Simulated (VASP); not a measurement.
# S11(113) boundary in fcc Ir, shift (0.5, 0.5): the boundary's energy, part 3 of 4

Aim: the energy of the boundary, from a bicrystal slab, a single-crystal slab with the same faces and the bulk.

VASP 6.6.1; PBE; plane waves and PAW (Ir).

So far. Step 3 (Going on with the relaxation): The run ended after 34 ionic steps, 0.054 eV below its first step, once the forces on the free atoms met EDIFFG = -0.03.

## (4) Relax the single crystal slab

System of this step: Ir slab, plane (1, 1, 3). The cell holds 17 atoms: 17 Ir. Cell: a = 2.715 Å, b = 4.702 Å, c = 29.522 Å, α = 90.0°, β = 90.0°, γ = 73.2°. Vacuum lies along c.

A slab without the boundary but with the same free faces lets the surface energies cancel.

Input file INCAR:

```
SYSTEM = Ir
PREC = Normal
ENCUT = 300
EDIFF = 1E-05
NELM = 120
ISMEAR = -1
SIGMA = 0.1
LREAL = Auto
ALGO = Fast
GGA = PE
NBANDS = 94
LASPH = .TRUE.
LORBIT = 11
LWAVE = .FALSE.
LCHARG = .FALSE.
KPAR = 4
IBRION = 2
NSW = 60
ISIF = 2
EDIFFG = -0.03
POTIM = 0.4
MAXMIX = 40
```

Input file POSCAR:

```
Ir
1.0
    2.7148657757      0.0000000000      0.0000000000
    1.3574328878      4.5020955671      0.0000000000
    0.0000000000      0.0000000000     29.5219625024
Ir
17
Selective dynamics
Direct
    0.3636363634      0.2727272729      0.1693654343  F F F
    0.0909090907      0.8181818183      0.2085776871  F F F
    0.8181818180      0.3636363638      0.2477899399  F F F
    0.5454545453      0.9090909092      0.2870021926  T T T
    0.2727272725      0.4545454547      0.3262144454  T T T
    0.9999999998      0.0000000001      0.3654266982  T T T
    0.7272727271      0.5454545456      0.4046389510  T T T
    0.4545454544      0.0909090910      0.4438512038  T T T
    0.1818181817      0.6363636364      0.4830634566  T T T
    0.9090909090      0.1818181819      0.5222757094  T T T
    0.6363636363      0.7272727273      0.5614879621  T T T
    0.3636363636      0.2727272728      0.6007002149  T T T
    0.0909090908      0.8181818182      0.6399124677  T T T
    0.8181818181      0.3636363637      0.6791247205  T T T
    0.5454545454      0.9090909091      0.7183369733  T T T
    0.2727272727      0.4545454546      0.7575492261  T T T
    0.0000000000      0.0000000000      0.7967614789  T T T
```

Input file KPOINTS:

```
Automatic mesh
0
Gamma
9 9 1
0 0 0
```

Potentials, in the order of the species: Ir (PBE family, release 64).

Launch:

```sh
$ mpirun -np 4 vasp_std
```

The program printed:

```text
[banner, memory and clock lines left out]
running    4 mpi-ranks, on    1 nodes
 distrk:  each k-point on    1 cores,    4 groups
 distr:  one band on    1 cores,    1 groups

 POSCAR found type information on POSCAR Ir
 POSCAR found :  1 types and      17 ions
 LDA part: xc-table for (Slater+PW92), standard interpolation
 POSCAR, INCAR and KPOINTS ok, starting setup
 FFT: planning ... GRIDC
 FFT: planning ... GRID_SOFT
 FFT: planning ... GRID
 WAVECAR not read
 entering main loop
       N       E                     dE             d eps       ncg     rms          rms(c)
DAV:   1     0.120505536510E+04    0.12051E+04   -0.49387E+04  4772   0.100E+03
DAV:   2    -0.568646710197E+02   -0.12619E+04   -0.11966E+04  4810   0.413E+02
DAV:   3    -0.149697821043E+03   -0.92833E+02   -0.85135E+02  6464   0.102E+02
DAV:   4    -0.155248436988E+03   -0.55506E+01   -0.52942E+01  6336   0.234E+01
DAV:   5    -0.155446338924E+03   -0.19790E+00   -0.19266E+00  6584   0.360E+00    0.582E+01
RMM:   6    -0.167614801975E+03   -0.12168E+02   -0.18397E+01  4891   0.202E+01    0.563E+01
RMM:   7    -0.257639519681E+03   -0.90025E+02   -0.12820E+02  7425   0.292E+01    0.741E+01
RMM:   8    -0.239072614285E+03    0.18567E+02   -0.11955E+02  7122   0.262E+01    0.714E+01
RMM:   9    -0.202899777676E+03    0.36173E+02   -0.27796E+01  5270   0.167E+01    0.512E+01
RMM:  10    -0.160812537639E+03    0.42087E+02   -0.37473E+01  5754   0.167E+01    0.278E+01
RMM:  11    -0.223168192290E+03   -0.62356E+02   -0.50441E+01  6457   0.150E+01    0.650E+01
RMM:  12    -0.146826852469E+03    0.76341E+02   -0.11116E+01  5216   0.936E+00    0.163E+01
RMM:  13    -0.147366550734E+03   -0.53970E+00   -0.49429E+00  5605   0.650E+00    0.123E+01
RMM:  14    -0.147252627500E+03    0.11392E+00   -0.14504E+00  6200   0.275E+00    0.110E+01
RMM:  15    -0.147103887436E+03    0.14874E+00   -0.31176E-01  5943   0.123E+00    0.104E+01
RMM:  16    -0.146613178053E+03    0.49071E+00   -0.15438E-01  5584   0.991E-01    0.821E+00
RMM:  17    -0.146372496590E+03    0.24068E+00   -0.25225E-01  6026   0.146E+00    0.547E+00
RMM:  18    -0.146200569260E+03    0.17193E+00   -0.13834E-01  5758   0.920E-01    0.327E+00
RMM:  19    -0.146123537660E+03    0.77032E-01   -0.64445E-02  6011   0.515E-01    0.222E+00
RMM:  20    -0.146121775193E+03    0.17625E-02   -0.11391E-02  6206   0.235E-01    0.211E+00
RMM:  21    -0.146107616079E+03    0.14159E-01   -0.84762E-03  5415   0.249E-01    0.160E+00
RMM:  22    -0.146105821337E+03    0.17947E-02   -0.15213E-02  6146   0.391E-01    0.132E+00
RMM:  23    -0.146085229903E+03    0.20591E-01   -0.16351E-02  6246   0.336E-01    0.433E-01
RMM:  24    -0.146085134361E+03    0.95543E-04   -0.28102E-03  5492   0.155E-01    0.439E-01
RMM:  25    -0.146084579405E+03    0.55496E-03   -0.12925E-03  6186   0.813E-02    0.362E-01
RMM:  26    -0.146083804715E+03    0.77469E-03   -0.76727E-04  5394   0.830E-02    0.183E-01
RMM:  27    -0.146083663596E+03    0.14112E-03   -0.49726E-04  5629   0.588E-02    0.123E-01
RMM:  28    -0.146083618382E+03    0.45215E-04   -0.24041E-04  5645   0.373E-02    0.761E-02
RMM:  29    -0.146083645883E+03   -0.27501E-04   -0.47028E-05  3430   0.187E-02    0.641E-02
RMM:  30    -0.146083651633E+03   -0.57498E-05   -0.53221E-05  3622   0.212E-02
   1 F= -.14608365E+03 E0= -.14578235E+03  d E =-.146084E+03
 curvature:   0.00 expect dE= 0.000E+00 dE for cont linesearch  0.000E+00
 trial: gam= 0.00000 g(F)=  0.973E-01 g(S)=  0.000E+00 ort = 0.000E+00 (trialstep = 0.100E+01)
 search vector abs. value=  0.973E-01
 bond charge predicted
       N       E                     dE             d eps       ncg     rms          rms(c)
DAV:   1    -0.146136826854E+03   -0.53181E-01   -0.16211E+01  4892   0.102E+01    0.787E-01
RMM:   2    -0.146155368316E+03   -0.18541E-01   -0.20306E-01  4737   0.217E+00    0.982E-01
RMM:   3    -0.146167151372E+03   -0.11783E-01   -0.70746E-02  5976   0.867E-01    0.120E+00
RMM:   4    -0.146162219407E+03    0.49320E-02   -0.10450E-02  5488   0.341E-01    0.869E-01
RMM:   5    -0.146157581648E+03    0.46378E-02   -0.69918E-03  4982   0.279E-01    0.479E-01
RMM:   6    -0.146157460425E+03    0.12122E-03   -0.49739E-03  5192   0.230E-01    0.378E-01
RMM:   7    -0.146157259684E+03    0.20074E-03   -0.12802E-03  4939   0.151E-01    0.372E-01
RMM:   8    -0.146156345304E+03    0.91438E-03   -0.87723E-04  5164   0.852E-02    0.212E-01
RMM:   9    -0.146156236192E+03    0.10911E-03   -0.34789E-04  5666   0.432E-02    0.167E-01
RMM:  10    -0.146156176112E+03    0.60080E-04   -0.10945E-04  4863   0.315E-02    0.132E-01
RMM:  11    -0.146156082076E+03    0.94036E-04   -0.62206E-05  4051   0.222E-02    0.622E-02
RMM:  12    -0.146156089462E+03   -0.73867E-05   -0.24346E-05  2907   0.171E-02
   2 F= -.14615609E+03 E0= -.14585637E+03  d E =-.724378E-01
[... from here on, the cycles between the ionic steps are left out ...]
   3 F= -.14617452E+03 E0= -.14587569E+03  d E =-.908675E-01
   4 F= -.14619449E+03 E0= -.14589619E+03  d E =-.199754E-01
   5 F= -.14620357E+03 E0= -.14590569E+03  d E =-.290532E-01
   6 F= -.14621092E+03 E0= -.14591296E+03  d E =-.734579E-02
   7 F= -.14621311E+03 E0= -.14591505E+03  d E =-.953538E-02
   8 F= -.14621743E+03 E0= -.14591914E+03  d E =-.431727E-02
   9 F= -.14621941E+03 E0= -.14592084E+03  d E =-.630356E-02
  10 F= -.14622306E+03 E0= -.14592403E+03  d E =-.364436E-02
  11 F= -.14622884E+03 E0= -.14592851E+03  d E =-.942380E-02
  12 F= -.14623384E+03 E0= -.14593304E+03  d E =-.500161E-02
  13 F= -.14623780E+03 E0= -.14593639E+03  d E =-.896303E-02
  14 F= -.14623538E+03 E0= -.14593264E+03  d E =-.654490E-02
  15 F= -.14623858E+03 E0= -.14593672E+03  d E =-.974472E-02
  16 F= -.14624181E+03 E0= -.14593949E+03  d E =-.323051E-02
  17 F= -.14624513E+03 E0= -.14594169E+03  d E =-.655323E-02
  18 F= -.14624683E+03 E0= -.14594328E+03  d E =-.169883E-02
  19 F= -.14624749E+03 E0= -.14594381E+03  d E =-.235236E-02
  20 F= -.14624799E+03 E0= -.14594435E+03  d E =-.508472E-03
  21 F= -.14624813E+03 E0= -.14594452E+03  d E =-.640052E-03
 curvature:  -1.69 expect dE=-0.398E-03 dE for cont linesearch -0.151E-05
 trial: gam= 0.52932 g(F)=  0.236E-03 g(S)=  0.000E+00 ort =-0.271E-04 (trialstep = 0.143E+01)
 search vector abs. value=  0.438E-03
 bond charge predicted
       N       E                     dE             d eps       ncg     rms          rms(c)
DAV:   1    -0.146248231035E+03   -0.10921E-03   -0.14223E-01  4724   0.988E-01    0.376E-02
RMM:   2    -0.146248360837E+03   -0.12980E-03   -0.13025E-03  4743   0.193E-01    0.378E-02
RMM:   3    -0.146248403702E+03   -0.42865E-04   -0.40625E-04  5460   0.720E-02    0.371E-02
RMM:   4    -0.146248398237E+03    0.54653E-05   -0.81977E-05  4471   0.335E-02
  22 F= -.14624840E+03 E0= -.14594476E+03  d E =-.272762E-03
 trial-energy change:   -0.000273  1 .order   -0.000211   -0.000317   -0.000105
 step:   1.6639(harm=  2.1351)  dis= 0.00211  next Energy=  -146.248407 (dE=-0.282E-03)
 reached required accuracy - stopping structural energy minimisation
```

The job ended after 7.6 min (4 MPI ranks of Intel Xeon 6975P-C (Granite Rapids), shared host; peak memory 1.4 GiB; 30 min of CPU time).

OUTCAR, selected parts (step 4):

```text
 Subroutine GETGRP returns: Found  4 space group operations
 (whereof  2 operations were pure point group operations)

The static configuration has the point symmetry C_1h.
 The point group associated with its full space group is C_2h.

 Found     25 irreducible k-points:

   k-points           NKPTS =     25   k-points in BZ     NKDIM =     25   number of bands    NBANDS=     94

   NELECT =     153.0000    total number of electrons

 E-fermi :   5.1110

 k-point     1 :       0.0000    0.0000    0.0000
  band No.  band energies     occupation
    ...
     76       4.3499      1.99901
     77       4.6201      1.98534
     78       4.8756      1.82651
     79       4.9603      1.63711
     80       5.2088      0.54643
     81       5.2646      0.35410
     82       5.3185      0.22304
     83       5.3948      0.11059
     84       5.5284      0.03030
     85       5.6329      0.01076
    ...

 k-point     2 :       0.1111   -0.0000    0.0000
  band No.  band energies     occupation
    ...
     77       4.4263      1.99788
     78       4.6676      1.97655
     79       4.7348      1.95455
     80       4.8818      1.81644
     81       4.9177      1.74713
     82       5.2636      0.35705
     83       5.4189      0.08796
     84       5.4600      0.05919
     85       5.6034      0.01443
     86       5.6966      0.00570
    ...

  Total        2.0618263      2.0175213     -2.8485756     -0.0000000     -0.2580271      0.0000000
  in kB        9.1549162      8.9581929    -12.6482383     -0.0000000     -1.1456911      0.0000000
  external PRESSURE =       1.8216236 kB  Pullay stress =       0.0000000 kB

 POSITION                                       TOTAL-FORCE (eV/Angst)
 -----------------------------------------------------------------------------------
      1.35743      1.22784      5.00000         0.000000     -0.212303      1.112165
      1.35743      3.68353      6.15762        -0.000000      0.099851     -0.680287
      2.71487      1.63713      7.31525        -0.000000      0.142830     -0.474870
      2.71487      4.09047      8.49331        -0.000000      0.004185     -0.005113
      1.35743      2.03716      9.64533        -0.000000      0.001281      0.007067
      1.35743      4.48719     10.82053        -0.000000      0.008928      0.017701
      2.71487      2.43929     12.00323         0.000000     -0.002506      0.007640
      1.35743      0.39484     13.17160         0.000000     -0.005049      0.002092
      1.35743      2.84968     14.34435        -0.000000      0.002614      0.007194
      2.71487      0.80486     15.52893         0.000000     -0.002320     -0.002888
      2.71487      3.25915     16.68639        -0.000000      0.012468      0.003082
      1.35743      1.21354     17.87902        -0.000000      0.002193     -0.008801
      1.35743      3.66738     19.04514         0.000000     -0.001301      0.004922
      2.71487      1.62078     20.21608         0.000000     -0.011780      0.000970
      2.71487      4.05545     21.35036         0.000000     -0.015340      0.004853
      1.35743      2.06129     22.64256         0.000000     -0.019610      0.007698
      2.71487      0.02935     23.57028         0.000000     -0.004141     -0.003424
 -----------------------------------------------------------------------------------
    total drift:                               -0.000005      0.014141     -0.037341

  FREE ENERGIE OF THE ION-ELECTRON SYSTEM (eV)
  ---------------------------------------------------
  free  energy   TOTEN  =      -146.2483982370 eV

  energy  without entropy=     -145.6411283926  energy(sigma->0) =     -145.94476331

 total charge
# of ion       s       p       d       tot
------------------------------------------
    1        0.643   0.429   6.926   7.998
    2        0.661   0.632   6.894   8.188
    3        0.670   0.721   6.956   8.347
    4        0.669   0.724   6.956   8.350
    5        0.669   0.729   6.953   8.351
    6        0.668   0.726   6.953   8.347
    7        0.667   0.722   6.955   8.344
    8        0.666   0.721   6.956   8.343
    9        0.668   0.724   6.952   8.344
   10        0.666   0.721   6.954   8.341
   11        0.667   0.721   6.958   8.345
   12        0.667   0.724   6.949   8.339
   13        0.673   0.733   6.958   8.364
   14        0.659   0.707   6.946   8.313
   15        0.678   0.731   6.978   8.388
   16        0.673   0.630   6.908   8.211
   17        0.679   0.502   6.956   8.137
--------------------------------------------------
tot         11.344  11.598 118.108 141.050

[... 5 parts as in an earlier step ...]

[... 7 further parts left out ...]
```

This run has no spin polarisation. Its electron count is odd, so without a moment it is a metal by construction. The run keeps the 2 symmetry operations of its start, so it cannot find a distortion of lower symmetry.

Relaxation path:

```
step  energy less that of the first step (eV)  largest force (eV/Å)
   1                                   0.0000                1.0959
   2                                  -0.0724                0.5525
   3                                  -0.0909                0.4939
   4                                  -0.1108                0.2884
   5                                  -0.1199                0.2458
   6                                  -0.1273                0.1383
   7                                  -0.1295                0.1453
   8                                  -0.1338                0.1103
   9                                  -0.1358                0.2246
  10                                  -0.1394                0.1778
  11                                  -0.1452                0.1593
  12                                  -0.1502                0.1328
  13                                  -0.1541                0.1317
  14                                  -0.1517                0.3340
  15                                  -0.1549                0.1758
  16                                  -0.1582                0.1417
  17                                  -0.1615                0.0851
  18                                  -0.1632                0.0561
  19                                  -0.1638                0.0490
  20                                  -0.1643                0.0342
  21                                  -0.1645                0.0519
  22                                  -0.1647                0.0211
```

The atoms that moved most (Å):

| atom | dx | dy | dz | length |
| --- | --- | --- | --- | --- |
| Ir16 | 0.000 | 0.015 | 0.278 | 0.279 |
| Ir14 | 0.000 | -0.016 | 0.167 | 0.168 |
| Ir13 | 0.000 | -0.016 | 0.154 | 0.155 |
| Ir15 | 0.000 | -0.037 | 0.144 | 0.148 |
| Ir12 | 0.000 | -0.014 | 0.145 | 0.146 |
| Ir11 | 0.000 | -0.015 | 0.110 | 0.111 |
| Ir10 | 0.000 | -0.014 | 0.110 | 0.111 |
| Ir9 | 0.000 | -0.015 | 0.083 | 0.085 |

Final coordinates:

```cif
data_structure
_symmetry_space_group_name_H-M 'P 1'
_symmetry_Int_Tables_number 1
_cell_length_a 2.7149
_cell_length_b 4.7023
_cell_length_c 29.5220
_cell_angle_alpha 90.000
_cell_angle_beta 90.000
_cell_angle_gamma 73.221
_cell_volume 360.83
loop_
_atom_site_label
_atom_site_type_symbol
_atom_site_fract_x
_atom_site_fract_y
_atom_site_fract_z
_atom_site_occupancy
Ir1 Ir 0.36364 0.27273 0.16937 1
Ir2 Ir 0.09091 0.81818 0.20858 1
Ir3 Ir 0.81818 0.36364 0.24779 1
Ir4 Ir 0.54571 0.90857 0.28769 1
Ir5 Ir 0.27375 0.45249 0.32672 1
Ir6 Ir 0.00166 0.99669 0.36652 1
Ir7 Ir 0.72909 0.54181 0.40659 1
Ir8 Ir 0.45615 0.08770 0.44616 1
Ir9 Ir 0.18352 0.63297 0.48589 1
Ir10 Ir 0.91061 0.17877 0.52601 1
Ir11 Ir 0.63804 0.72392 0.56522 1
Ir12 Ir 0.36523 0.26955 0.60562 1
Ir13 Ir 0.09270 0.81459 0.64512 1
Ir14 Ir 0.82000 0.36001 0.68478 1
Ir15 Ir 0.54960 0.90079 0.72320 1
Ir16 Ir 0.27107 0.45785 0.76697 1
Ir17 Ir 0.99674 0.00652 0.79840 1
```

Numbers from this step:

```
electronic cycles       : 184
electrons               : 153
free energy (TOTEN)     : -146.2484 eV
energy at zero smearing : -145.9448 eV
Fermi energy            : 5.111 eV
```

The run ended after 22 ionic steps, 0.165 eV below its first step, once the forces on the free atoms met EDIFFG = -0.03.

(Part 3 of 4 ends here.)

[Lines on the potential files, build, host, timing and source positions are cut from VASP's logs without a mark.]

[Logs are printed without paths, hosts, clocks, repeated set-up lines and the standing remarks that a program may print on its own settings, such as how far it seeks lower states.]

[Hosts, paths, dates, database ids (printed as entryN), source tags and the programs' standing remarks are cut or masked in the printed files.]

[Runs that stopped without an error message from VASP are left out.]

[In band tables of VASP the shares of atoms and orbitals are scaled to a sum of 1 inside the atoms' spheres.]
